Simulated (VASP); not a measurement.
These are RPBE GGA, VASP's PBE PAW potentials (set 64) (plane waves; VASP) values and carry that method's errors.

Input for VASP

### KPOINTS
```
Automatic mesh
0
Gamma
9 9 9
0 0 0
```

**INCAR**
```
SYSTEM = Mg2Sn
PREC = Accurate
ENCUT = 520
EDIFF = 1E-7
NELM = 100
ALGO = Normal
LREAL = .FALSE.
LASPH = .TRUE.
ISMEAR = -5
GGA = RP
LMAXMIX = 4
LWAVE = .FALSE.
LCHARG = .TRUE.
LORBIT = 11
NEDOS = 601
ISIF = 2
LEFG = .TRUE.
```

File POSCAR:
```
Mg2Sn
1
   -0.0000000000     3.4373325800     3.4373325800
    3.4373325800     0.0000000000     3.4373325800
    3.4373325800     3.4373325800     0.0000000000
Mg Sn
2 1
Direct
  0.2500000000   0.2500000000   0.2500000000
  0.7500000000   0.7500000000   0.7500000000
  1.0000000000   0.0000000000   1.0000000000
```

POTCAR, in this order: Mg Sn_d (PBE.64 set). Program: vasp_std.

Output

File OSZICAR:
```
       N       E                     dE             d eps       ncg     rms          rms(c)
DAV:   1     0.882178299712E+02    0.88218E+02   -0.85940E+03   910   0.141E+03
DAV:   2    -0.508832896410E+00   -0.88727E+02   -0.87090E+02   940   0.303E+02
DAV:   3    -0.681132426376E+01   -0.63025E+01   -0.62636E+01  1155   0.821E+01
DAV:   4    -0.697112044849E+01   -0.15980E+00   -0.15975E+00  1103   0.142E+01
DAV:   5    -0.697724357382E+01   -0.61231E-02   -0.61230E-02  1263   0.255E+00    0.314E+00
DAV:   6    -0.676464615703E+01    0.21260E+00   -0.26931E-01  1090   0.248E+00    0.181E+00
DAV:   7    -0.671339971931E+01    0.51246E-01   -0.22021E-01  1090   0.309E+00    0.502E-01
DAV:   8    -0.671631291910E+01   -0.29132E-02   -0.16979E-02  1060   0.177E+00    0.174E-01
DAV:   9    -0.671688090147E+01   -0.56798E-03   -0.12752E-03  1055   0.452E-01    0.262E-02
DAV:  10    -0.671691439392E+01   -0.33492E-04   -0.98779E-05  1075   0.737E-02    0.129E-02
DAV:  11    -0.671695645262E+01   -0.42059E-04   -0.10812E-04   990   0.657E-02    0.629E-03
DAV:  12    -0.671695650404E+01   -0.51423E-07   -0.89800E-07  1192   0.933E-03
   1 F= -.67169565E+01 E0= -.67169565E+01  d E =0.000000E+00
```

### OUTCAR
```
------------------------ aborting loop because EDIFF is reached ----------------------------------------
  FORCE on cell =-STRESS in cart. coord.  units (eV):
  Direction    XX          YY          ZZ          XY          YZ          ZX
  --------------------------------------------------------------------------------------
  Total       -0.0003011     -0.0003011     -0.0003011      0.0000000      0.0000000     -0.0000000
  in kB       -0.0059391     -0.0059391     -0.0059391      0.0000000      0.0000000     -0.0000000
  external PRESSURE =      -0.0059391 kB  Pullay stress =       0.0000000 kB
  volume of cell :       81.23
      direct lattice vectors                 reciprocal lattice vectors
     0.000000000  3.437332580  3.437332580    -0.145461630  0.145461630  0.145461630
     3.437332580  0.000000000  3.437332580     0.145461630 -0.145461630  0.145461630
     3.437332580  3.437332580  0.000000000     0.145461630  0.145461630 -0.145461630
  FREE ENERGIE OF THE ION-ELECTRON SYSTEM (eV)
  ---------------------------------------------------
  free  energy   TOTEN  =        -6.7169565040 eV

  energy  without entropy=       -6.7169565040  energy(sigma->0) =       -6.71695650

 total charge

# of ion       s       p       d       tot
------------------------------------------
    1        0.176   0.116   0.016   0.308
    2        0.176   0.116   0.016   0.308
    3        1.131   1.386   9.919  12.437
--------------------------------------------------
tot          1.483   1.619   9.952  13.053

 Electric field gradients after diagonalization (V/A^2)
 (convention: |V_zz| > |V_xx| > |V_yy|)
----------------------------------------------------------------------
 ion       V_xx      V_yy      V_zz     asymmetry (V_yy - V_xx)/ V_zz
----------------------------------------------------------------------
   1       0.000     0.000    -0.000       0.000
   2       0.000     0.000    -0.000       0.000
   3       0.000     0.000    -0.000       0.000
```
(Selected blocks of OUTCAR.)

For a metal the tetrahedron method with Blöchl corrections gives inexact stress and forces.

The compound is Mg2Sn in the antifluorite structure. It was relaxed first, which changed the volume by +5 %.
